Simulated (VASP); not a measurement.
These are PBE GGA, VASP's PBE PAW potentials (set 64) (plane waves; VASP) values and carry that method's errors.

Input for VASP

**INCAR**
```
ISMEAR = 1
ISIF = 2   # forces and stress, cell fixed
SIGMA = 0.1   # width (eV)
ALGO = Normal   # blocked Davidson
PREC = Accurate
EDIFF = 1E-7   # SCF stop (eV)
LREAL = .False.   # projection in real space or not
NELM = 100   # most electronic steps
LWAVE = .False.
ENCUT = 520   # plane-wave cut-off (eV)
LMAXMIX = 4
SYSTEM = ZrN
GGA = PE   # PBE
LASPH = .True.   # aspherical one-centre terms
LCHARG = .False.
```

File POSCAR:
```
ZrN
2.2746330
  0.0000000000   0.9999998398   0.9999998398
  0.9999998398   0.0000000000   0.9999998398
  0.9999998398   0.9999998398   0.0000000000
Zr N
1 1
Cart
  0.0000000000   0.0000000000   0.0000000000
  0.9999998398   0.9999998398   0.9999998398
```

**KPOINTS**
```
Automatic mesh
0
Gamma
14 14 14
0 0 0
```

POTCAR, in this order: Zr_sv N (PBE.64 set). Program: vasp_std.

The resulting files:

File OUTCAR:
```
 ion  position               nearest neighbor table
   1  0.000  0.000  0.000-   2 2.27   2 2.27   2 2.27   2 2.27   2 2.27   2 2.27
   2  0.500  0.500  0.500-   1 2.27   1 2.27   1 2.27   1 2.27   1 2.27   1 2.27
  LATTYP: Found a face centered cubic cell.
 ALAT       =     4.5492652712
 Subroutine PRICEL returns:
 Original cell was already a primitive cell.
 Subroutine GETGRP returns: Found 48 space group operations
The static configuration has the point symmetry O_h .
The dynamic configuration has the point symmetry O_h .
 Subroutine INISYM returns: Found 48 space group operations
 Subroutine IBZKPT returns following result:
 Found    104 irreducible k-points:

 Following reciprocal coordinates:
            Coordinates               Weight
  0.000000  0.000000  0.000000      1.000000
  0.071429  0.000000  0.000000      8.000000
  0.142857  0.000000  0.000000      8.000000
  0.214286  0.000000  0.000000      8.000000
  0.285714  0.000000  0.000000      8.000000
  0.357143  0.000000  0.000000      8.000000
  0.428571  0.000000  0.000000      8.000000
  0.500000  0.000000  0.000000      4.000000
  0.071429  0.071429  0.000000      6.000000
...
```

### OSZICAR
```
       N       E                     dE             d eps       ncg     rms          rms(c)
DAV:   1     0.131882190629E+03    0.13188E+03   -0.96488E+03  2496   0.142E+03
DAV:   2    -0.166862027124E+02   -0.14857E+03   -0.14078E+03  2964   0.370E+02
DAV:   3    -0.235079813753E+02   -0.68218E+01   -0.66915E+01  3356   0.770E+01
DAV:   4    -0.237997181563E+02   -0.29174E+00   -0.29150E+00  3432   0.148E+01
DAV:   5    -0.238074836290E+02   -0.77655E-02   -0.77647E-02  3360   0.205E+00    0.233E+01
DAV:   6    -0.204184554853E+02    0.33890E+01   -0.17316E+01  3032   0.340E+01    0.974E+00
DAV:   7    -0.203664766900E+02    0.51979E-01   -0.11433E+00  3296   0.857E+00    0.673E+00
DAV:   8    -0.203542948374E+02    0.12182E-01   -0.20454E-01  2928   0.416E+00    0.109E+00
DAV:   9    -0.203474190065E+02    0.68758E-02   -0.54914E-02  3176   0.154E+00    0.432E-01
DAV:  10    -0.203472332400E+02    0.18577E-03   -0.39520E-03  2876   0.729E-01    0.223E-01
DAV:  11    -0.203472158148E+02    0.17425E-04   -0.27864E-04  2892   0.199E-01    0.368E-02
DAV:  12    -0.203472121929E+02    0.36219E-05   -0.59159E-06  3468   0.254E-02    0.774E-03
DAV:  13    -0.203472122799E+02   -0.86990E-07   -0.50017E-07  2920   0.730E-03
   1 F= -.20347212E+02 E0= -.20346882E+02  d E =-.990153E-03
```

OUTCAR:
```
------------------------ aborting loop because EDIFF is reached ----------------------------------------
  FORCE on cell =-STRESS in cart. coord.  units (eV):
  Direction    XX          YY          ZZ          XY          YZ          ZX
  --------------------------------------------------------------------------------------
  Total        1.2088997      1.2088997      1.2088997      0.0000000     -0.0000000      0.0000000
  in kB       82.2881022     82.2881022     82.2881022      0.0000000     -0.0000000      0.0000000
  external PRESSURE =      82.2881022 kB  Pullay stress =       0.0000000 kB
  volume of cell :       23.54
      direct lattice vectors                 reciprocal lattice vectors
     0.000000000  2.274632636  2.274632636    -0.219815715  0.219815715  0.219815715
     2.274632636  0.000000000  2.274632636     0.219815715 -0.219815715  0.219815715
     2.274632636  2.274632636  0.000000000     0.219815715  0.219815715 -0.219815715
  FREE ENERGIE OF THE ION-ELECTRON SYSTEM (eV)
  ---------------------------------------------------
  free  energy   TOTEN  =       -20.3472122799 eV

  energy  without entropy=      -20.3462221266  energy(sigma->0) =      -20.34688223
```
(Selected blocks of OUTCAR.)

The compound is ZrN in the rock salt structure. This cell is one point of a volume scan, at 0.97 of the reference volume. The electron count is odd and the run is not spin-polarised, which forces a metal.
